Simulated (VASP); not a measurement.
OSZICAR of a VASP run on AlSb (zinc blende):

OSZICAR:
```
       N       E                     dE             d eps       ncg     rms          rms(c)
DAV:   1    -0.132049228280E+02   -0.13205E+02   -0.24139E+03   320   0.580E+02
DAV:   2    -0.334340476243E+02   -0.20229E+02   -0.19827E+02   408   0.820E+01
DAV:   3    -0.338733064728E+02   -0.43926E+00   -0.43926E+00   416   0.152E+01
DAV:   4    -0.338753762233E+02   -0.20698E-02   -0.20698E-02   488   0.125E+00
DAV:   5    -0.338753854147E+02   -0.91914E-05   -0.91913E-05   408   0.664E-02    0.392E+00
DAV:   6    -0.329200109011E+02    0.95537E+00   -0.26152E-01   400   0.337E+00    0.262E+00
DAV:   7    -0.328811580235E+02    0.38853E-01   -0.20247E-01   328   0.282E+00    0.501E-01
DAV:   8    -0.329276128001E+02   -0.46455E-01   -0.10882E-01   320   0.251E+00    0.461E-01
DAV:   9    -0.329346149582E+02   -0.70022E-02   -0.13285E-02   320   0.893E-01    0.139E-01
DAV:  10    -0.329414564212E+02   -0.68415E-02   -0.96676E-03   320   0.869E-01    0.765E-02
DAV:  11    -0.329425510110E+02   -0.10946E-02   -0.17768E-03   328   0.377E-01    0.401E-02
DAV:  12    -0.329426995143E+02   -0.14850E-03   -0.22978E-04   336   0.141E-01    0.247E-02
DAV:  13    -0.329427566211E+02   -0.57107E-04   -0.11546E-04   336   0.980E-02    0.573E-03
DAV:  14    -0.329427672347E+02   -0.10614E-04   -0.16391E-05   336   0.445E-02    0.243E-03
DAV:  15    -0.329427682072E+02   -0.97250E-06   -0.33992E-07   216   0.622E-03
   1 F= -.32942768E+02 E0= -.32942768E+02  d E =-.329428E+02
```

Task: Which electronic solver shows in the log?

Result: It is blocked Davidson (ALGO = Normal, or the opening steps of other solvers). The INCAR had ALGO = Normal.

Task: Can the final energy be trusted as converged?

Result: Self-consistency was reached. It stopped with EDIFF = 1E-6, NELM = 100, NSW = 60 and EDIFFG = -0.01 after 1 ionic step (r2SCAN meta-GGA, plane waves, VASP's PBE PAW potentials (set 64)).

The compound is AlSb in the zinc blende structure. It was relaxed first. The start is the result of an earlier pass.
